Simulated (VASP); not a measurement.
OSZICAR of a VASP run on Ga35N36Si:

**OSZICAR**
```
       N       E                     dE             d eps       ncg     rms          rms(c)
DAV:   1    -0.426270052853E+03   -0.42627E+03   -0.25881E-05   832   0.168E-02    0.698E-03
RMM:   2    -0.426270050115E+03    0.27385E-05   -0.83998E-06   673   0.463E-03    0.186E-03
RMM:   3    -0.426270050255E+03   -0.13992E-06   -0.54814E-06   752   0.321E-03    0.205E-03
RMM:   4    -0.426270050168E+03    0.86256E-07   -0.45748E-07   513   0.136E-03
   1 F= -.42627005E+03 E0= -.42627005E+03  d E =-.880217E-06  mag=     1.0000
```

Which electronic solver shows in the log?

It is blocked Davidson (ALGO = Normal, or the opening steps of other solvers) and then RMM-DIIS (ALGO = Fast or VeryFast). The INCAR had ALGO = Fast.

How was spin treated?

Collinear spin (ISPIN = 2): the summary line carries one mag value, 1.00 μB in the cell.

Can the final energy be trusted as converged?

The calculation finished and met its thresholds. It stopped with EDIFF = 1E-6, NELM = 100 (PBE GGA, plane waves, VASP's PBE PAW potentials (set 64)).  The cell is charged, with a uniform compensating background.  The supercell is sampled at Γ alone, which is coarse: total energies, pressure and levels can be off, energies of defects by several tenths of an eV.

The cell is a supercell with a defect, built from GaN (wurtzite): Si_Ga, charge -2. Si on a Ga site is a shallow donor, so the added electrons fill conduction-band states spread through the cell, and this is no localized charge state of the defect. The total moment is imposed (NUPDOWN), so this need not be the lowest spin state.
